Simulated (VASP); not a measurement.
# LaTl3 (Pm-3m) in VASP: single point with r2SCAN

Aim: the single point of LaTl3 with r2SCAN.

Everything below comes from runs of VASP 6.6.1. Logs are shortened: lines on timing, memory, paths and dates and some standing lists are left out, and cuts for length are marked.

## 1. The cell of the first run

The structure is cubic, space group Pm-3m (No. 221). The conventional cell has a = 4.861 Å, b = 4.861 Å, c = 4.861 Å, α = 90.00°, β = 90.00°, γ = 90.00°. La (site symmetry m-3m) has 12 Tl at 3.44 Å within 4.5 Å. Within 4.5 Å of Tl (site symmetry 4/mmm) lie 4 La at 3.44 Å and 8 Tl at 3.44 Å.

## 2. Single point, r2SCAN

File POSCAR:

```
LaTl3
1.0
    4.8609432730      0.0000000000      0.0000000000
    0.0000000000      4.8609432730      0.0000000000
    0.0000000000      0.0000000000      4.8609432730
La Tl
1 3
Direct
    0.0000000000      0.0000000000      0.0000000000
    0.0000000000      0.5000000000      0.5000000000
    0.5000000000      0.5000000000      0.0000000000
    0.5000000000      0.0000000000      0.5000000000
```

File INCAR.step1:

```
SYSTEM = LaTl3
  ALGO = Normal
  EDIFF = 1E-4
  ENCUT = 520
  GGA = PE
  ISMEAR = 0
  LASPH = .True.
  LCHARG = .False.
  LREAL = .False.
  LWAVE = .True.
  NBANDS = 33
  NELM = 100
  PREC = Accurate
  SIGMA = 0.1
```

File INCAR.step2:

```
SYSTEM = LaTl3
  ALGO = Normal
  EDIFF = 1E-7
  ENCUT = 520
  ISIF = 2
  ISMEAR = 0
  ISTART = 1
  LASPH = .True.
  LCHARG = .True.
  LELF = .True.
  LMIXTAU = .True.
  LREAL = .False.
  LVHAR = .True.
  LWAVE = .False.
  METAGGA = R2SCAN
  NBANDS = 33
  NELM = 100
  PREC = Accurate
  SIGMA = 0.1
```

File KPOINTS:

```
k-points
0
Gamma
  10 10 10
  0 0 0
```

Potentials or basis: VASP PAW PBE potentials, release 64 (La, Tl_d).

Run with:

```sh
$ cat potpaw_PBE.64/La/POTCAR potpaw_PBE.64/Tl_d/POTCAR > POTCAR
$ cp INCAR.step1 INCAR
$ mpirun -np 1 vasp_std > vasp.out
$ cp INCAR.step2 INCAR
$ mpirun -np 1 vasp_std > vasp.out
```

OUTCAR:

```text
SYSTEM = LaTl3
   EDIFF = 1E-7
   ENCUT = 520
   ISIF = 2
   ISMEAR = 0
   ISTART = 1
   LASPH = .True.
   LREAL = .False.
   METAGGA = R2SCAN
   NELM = 100
   PREC = Accurate

 ion  position               nearest neighbor table
   1  0.000  0.000  0.000-   2 3.44   3 3.44   4 3.44   2 3.44   4 3.44   2 3.44   3 3.44   2 3.44
                             3 3.44   4 3.44   4 3.44   3 3.44
   2  0.000  0.500  0.500-   1 3.44   3 3.44   4 3.44   1 3.44   3 3.44   1 3.44   4 3.44   1 3.44
                             3 3.44   4 3.44   3 3.44   4 3.44
   3  0.500  0.500  0.000-   1 3.44   2 3.44   4 3.44   2 3.44   4 3.44   1 3.44   4 3.44   4 3.44
                             1 3.44   2 3.44   2 3.44   1 3.44
   4  0.500  0.000  0.500-   1 3.44   2 3.44   3 3.44   1 3.44   3 3.44   2 3.44   3 3.44   3 3.44
                             1 3.44   2 3.44   1 3.44   2 3.44

  LATTYP: Found a simple cubic cell.
 ALAT       =     4.8609432730

  Lattice vectors:

 A1 = (   4.8609432730,   0.0000000000,   0.0000000000)
 A2 = (   0.0000000000,   4.8609432730,   0.0000000000)
 A3 = (   0.0000000000,   0.0000000000,   4.8609432730)

Analysis of symmetry for initial positions (statically):
=====================================================================
 Subroutine PRICEL returns:
 Original cell was already a primitive cell.

 Routine SETGRP: Setting up the symmetry group for a
 simple cubic supercell.

 Subroutine GETGRP returns: Found 48 space group operations
 (whereof 48 operations were pure point group operations)
 out of a pool of 48 trial point group operations.

The static configuration has the point symmetry O_h .

Analysis of symmetry for dynamics (positions and initial velocities):
=====================================================================
 Subroutine PRICEL returns:
 Original cell was already a primitive cell.

 Routine SETGRP: Setting up the symmetry group for a
 simple cubic supercell.

 Subroutine GETGRP returns: Found 48 space group operations
 (whereof 48 operations were pure point group operations)
 out of a pool of 48 trial point group operations.

The dynamic configuration has the point symmetry O_h .

 Subroutine INISYM returns: Found 48 space group operations
 (whereof 48 operations are pure point group operations),
 and found     1 'primitive' translations

----------------------------------------------------------------------------------------

                                     Primitive cell

  volume of cell :     114.8581

  direct lattice vectors                    reciprocal lattice vectors
     4.860943273  0.000000000  0.000000000     0.205721389  0.000000000  0.000000000
     0.000000000  4.860943273  0.000000000     0.000000000  0.205721389  0.000000000
     0.000000000  0.000000000  4.860943273     0.000000000  0.000000000  0.205721389

  length of vectors
     4.860943273  4.860943273  4.860943273     0.205721389  0.205721389  0.205721389

  position of ions in fractional coordinates (direct lattice)
     0.000000000  0.000000000  0.000000000
     0.000000000  0.500000000  0.500000000
     0.500000000  0.500000000  0.000000000
     0.500000000  0.000000000  0.500000000

  ion indices of the primitive-cell ions
   primitive index   ion index
                 1           1
                 2           2
                 3           3
                 4           4

----------------------------------------------------------------------------------------

 KPOINTS: k-points

Automatic generation of k-mesh.
 Grid dimensions read from file:
 generate k-points for:   10   10   10

 Generating k-lattice:

  Cartesian coordinates                     Fractional coordinates (reciprocal lattice)
     0.020572139  0.000000000  0.000000000     0.100000000  0.000000000  0.000000000
     0.000000000  0.020572139  0.000000000     0.000000000  0.100000000  0.000000000
     0.000000000  0.000000000  0.020572139     0.000000000  0.000000000  0.100000000

  Length of vectors
     0.020572139  0.020572139  0.020572139

  Shift w.r.t. Gamma in fractional coordinates (k-lattice)
     0.000000000  0.000000000  0.000000000

 Subroutine IBZKPT returns following result:
 ===========================================

 Found     56 irreducible k-points:

 Following reciprocal coordinates:
            Coordinates               Weight
  0.000000  0.000000  0.000000      1.000000
  0.100000  0.000000  0.000000      6.000000
  0.200000  0.000000  0.000000      6.000000
  0.300000  0.000000  0.000000      6.000000
  0.400000  0.000000  0.000000      6.000000
  0.500000  0.000000  0.000000      3.000000
[... 16 lines left out ...]
  0.200000  0.100000  0.100000     24.000000
  0.300000  0.100000  0.100000     24.000000
 [... further k-points ...]
   k-points           NKPTS =     56   k-points in BZ     NKDIM =     56   number of bands    NBANDS=     33
   number of dos      NEDOS =    301   number of ions     NIONS =      4
   total plane-waves  NPLWV =  46656
   dimension x,y,z NGX =    36 NGY =   36 NGZ =   36
   dimension x,y,z NGXF=    72 NGYF=   72 NGZF=   72
   ions per type =               1   3
   NGX,Y,Z   is equivalent  to a cutoff of  12.31, 12.31, 12.31 a.u.
   NGXF,Y,Z  is equivalent  to a cutoff of  24.62, 24.62, 24.62 a.u.
 SYSTEM =  LaTl3
   PREC   = accura    normal or accurate (medium, high low for compatibility)
   ISTART =      1    job   : 0-new  1-cont  2-samecut
   ICHARG =      0    charge: 1-file 2-atom 10-const
   ISPIN  =      1    spin polarized calculation?
   LNONCOLLINEAR =      F non collinear calculations
   LSORBIT =      F    spin-orbit coupling
   LASPH  =      T    aspherical Exc in radial PAW
   ENCUT  =  520.0 eV  38.22 Ry    6.18 a.u.   9.04  9.04  9.04*2*pi/ulx,y,z
   NELM   =    100;   NELMIN=  2; NELMDL=  0     # of ELM steps
   EDIFF  = 0.1E-06   stopping-criterion for ELM
   LREAL  =      F    real-space projection
   EDIFFG = 0.1E-05   stopping-criterion for IOM
   NSW    =      0    number of steps for IOM
   IBRION =     -1    ionic relax: 0-MD 1-quasi-New 2-CG
   NFREE  =      0    steps in history (QN), initial steepest desc. (CG)
   ISIF   =      2    stress and relaxation
   ISYM   =      2    0-nonsym 1-usesym 2-fastsym
   POTIM  = 0.5000    time-step for ionic-motion
   TEBEG  =    0.0;   TEEND  =   0.0 temperature during run
   PSTRESS=    0.0 pullay stress
   NELECT =      50.0000    total number of electrons
   NUPDOWN=      -1.0000    fix difference up-down
   EMIN   =  10.00;   EMAX   =-10.00  energy-range for DOS
   EFERMI =   0.00;   METHOD = LEGACY
   ISMEAR =     0;   SIGMA  =   0.10  broadening in eV -4-tet -1-fermi 0-gaus
   EFERMI_NEDOS =   21; number of points for ismear=-14 and -15
   IALGO  =     38    algorithm
   IMIX   =      4    mixing-type and parameters
     AMIX     =   0.40;   BMIX     =  1.00
     AMIX_MAG =   1.60;   BMIX_MAG =  1.00
  volume/ion in A,a.u.               =      28.71       193.78
  Fermi-wavevector in a.u.,A,eV,Ry     =   1.240731  2.344642 20.944989  1.539413
  Thomas-Fermi vector in A             =   2.375159
   LORBIT       =      0    0 simple, 1 ext, 2 COOP (PROOUT), +10 PAW based schemes
   METAGGA = R2SCAN    functional components
   LHFCALC =     F    Hartree Fock is set to
   AEXX    =    0.0000 exact exchange contribution
   IVDW    =     0    specifies the selected vdW correction
   LEPSILON=     F    determine dielectric tensor
   LRPA    =     F    only Hartree local field effects (RPA)
 non-spin polarized calculation
 Gauss-broadening in eV      SIGMA  =   0.10
  energy-cutoff  :      520.00
  volume of cell :      114.86
 maximum number of plane-waves:      3136
   NGX = 19   NGY = 19   NGZ = 19

 number of electron      50.0000007 magnetization

 Free energy of the ion-electron system (eV)
  ---------------------------------------------------
  ext. energy  EPLUGINS =         0.00000000
  ---------------------------------------------------
  free energy    TOTEN  =      -191.00797774 eV

  energy without entropy =     -190.99952046  energy(sigma->0) =     -191.00374910

 E-fermi :   7.5512     XC(G=0): -11.0622

 val. band max:        7.5119851960   @ k =   0.3000   0.0000   0.0000
 cond. band min:       7.5600660953   @ k =   0.3000   0.3000   0.1000
 fundamental gap:      0.0480808993
 Fermi energy:         7.5511998537

 k-point     1 :       0.0000    0.0000    0.0000
  band No.  band energies     occupation
      1     -26.5820      2.00000
      2      -9.8814      2.00000
      3      -9.8814      2.00000
      4      -9.8814      2.00000
      5      -4.7449      2.00000
      6      -4.7449      2.00000
[... 25 lines left out ...]
     32       9.9363      0.00000
     33      10.1490      0.00000

 k-point     2 :       0.1000    0.0000    0.0000
  band No.  band energies     occupation
      1     -26.5817      2.00000
      2      -9.8962      2.00000
      3      -9.8832      2.00000
      4      -9.8832      2.00000
      5      -4.7399      2.00000
      6      -4.7257      2.00000
[... 25 lines left out ...]
     32       9.9279      0.00000
     33      10.1822      0.00000

 k-point     3 :       0.2000    0.0000    0.0000
  band No.  band energies     occupation
      1     -26.5807      2.00000
      2      -9.9342      2.00000
      3      -9.8880      2.00000
      4      -9.8880      2.00000
      5      -4.7262      2.00000
      6      -4.6700      2.00000
[... 25 lines left out ...]
     32       9.9040      0.00000
     33      10.0242      0.00000

 k-point     4 :       0.3000    0.0000    0.0000
  band No.  band energies     occupation
      1     -26.5796      2.00000
      2      -9.9803      2.00000
      3      -9.8938      2.00000
      4      -9.8938      2.00000
      5      -4.7079      2.00000
      6      -4.6005      2.00000
[... 673 lines left out ...]
     32       9.8573      0.00000
     33      10.0518      0.00000

 k-point    23 :       0.2000    0.1000    0.1000
  band No.  band energies     occupation
      1     -26.5801      2.00000
      2      -9.9378      2.00000
      3      -9.9026      2.00000
      4      -9.8968      2.00000
      5      -4.7018      2.00000
      6      -4.6712      2.00000
[... 25 lines left out ...]
     32       9.8581      0.00000
     33       9.9837      0.00000

 k-point    24 :       0.3000    0.1000    0.1000
  band No.  band energies     occupation
      1     -26.5790      2.00000
      2      -9.9782      2.00000
      3      -9.9086      2.00000
      4      -9.9008      2.00000
      5      -4.6814      2.00000
      6      -4.6143      2.00000
[... 25 lines left out ...]
     32       9.8576      0.00000
     33       9.9273      0.00000

 [... further k-points ...]

------------------------ aborting loop because EDIFF is reached ----------------------------------------

  FORCE on cell =-STRESS in cart. coord.  units (eV):
  Direction    XX          YY          ZZ          XY          YZ          ZX
  --------------------------------------------------------------------------------------
  -------------------------------------------------------------------------------------
  Total       -0.0445681     -0.0445681     -0.0445681     -0.0000000     -0.0000000     -0.0000000
  in kB       -0.6216892     -0.6216892     -0.6216892     -0.0000000     -0.0000000     -0.0000000
  external PRESSURE =      -0.6216892 kB  Pullay stress =       0.0000000 kB

 VOLUME and BASIS-vectors are now :
 -----------------------------------------------------------------------------
  energy-cutoff  :      520.00
  volume of cell :      114.86
      direct lattice vectors                 reciprocal lattice vectors
     4.860943273  0.000000000  0.000000000     0.205721389  0.000000000  0.000000000
     0.000000000  4.860943273  0.000000000     0.000000000  0.205721389  0.000000000
     0.000000000  0.000000000  4.860943273     0.000000000  0.000000000  0.205721389

 POSITION                                       TOTAL-FORCE (eV/Angst)
 -----------------------------------------------------------------------------------
      0.00000      0.00000      0.00000         0.000000      0.000000      0.000000
      0.00000      2.43047      2.43047         0.000000      0.000000      0.000000
      2.43047      2.43047      0.00000         0.000000      0.000000      0.000000
      2.43047      0.00000      2.43047         0.000000      0.000000      0.000000
 -----------------------------------------------------------------------------------
    total drift:                                0.000000     -0.000000      0.000000

  FREE ENERGIE OF THE ION-ELECTRON SYSTEM (eV)
  ---------------------------------------------------
  free  energy   TOTEN  =      -191.0079777386 eV

  energy  without entropy=     -190.9995204565  energy(sigma->0) =     -191.00374910
```

It took 17 min on 1 thread of Intel Xeon 8259CL, shared host; peak memory 0.37 GiB.

What came out:

| Quantity | Value |
| --- | --- |
| Free energy | -191.0080 eV |
| Pressure | -0.1 GPa |
| Band gap on the k mesh | zero (bands 25 and 26 overlap by 1.78 eV) |

Levels at points of the mesh, in eV from the Fermi level:
| k point | band 21 | band 22 | band 23 | band 24 | band 25 | band 26 | band 27 | band 28 | band 29 | band 30 |
| --- | --- | --- | --- | --- | --- | --- | --- | --- | --- | --- |
| (0.00, 0.00, 0.00) | -4.33 | -4.33 | -0.98 | -0.98 | -0.98 | 1.64 | 1.64 | 1.64 | 2.15 | 2.39 |
| (0.50, 0.00, 0.00) | -7.38 | -3.84 | -1.17 | -1.17 | -0.75 | 1.40 | 1.40 | 1.76 | 1.94 | 2.15 |
| (0.50, 0.50, 0.00) | -6.22 | -6.22 | -2.97 | -0.18 | -0.18 | 1.16 | 1.60 | 1.60 | 1.71 | 2.14 |
| (0.50, 0.50, 0.50) | -6.12 | -6.12 | -2.98 | -1.43 | -1.43 | -1.43 | 2.08 | 2.08 | 2.08 | 2.15 |

Caveat: the PAW data sets were made with another functional, which shifts forces and pressure a little; spin-orbit coupling is left out, which moves the levels of the heavy elements.

The gap in the log of VASP goes by the Fermi energy; the results here count the filled bands.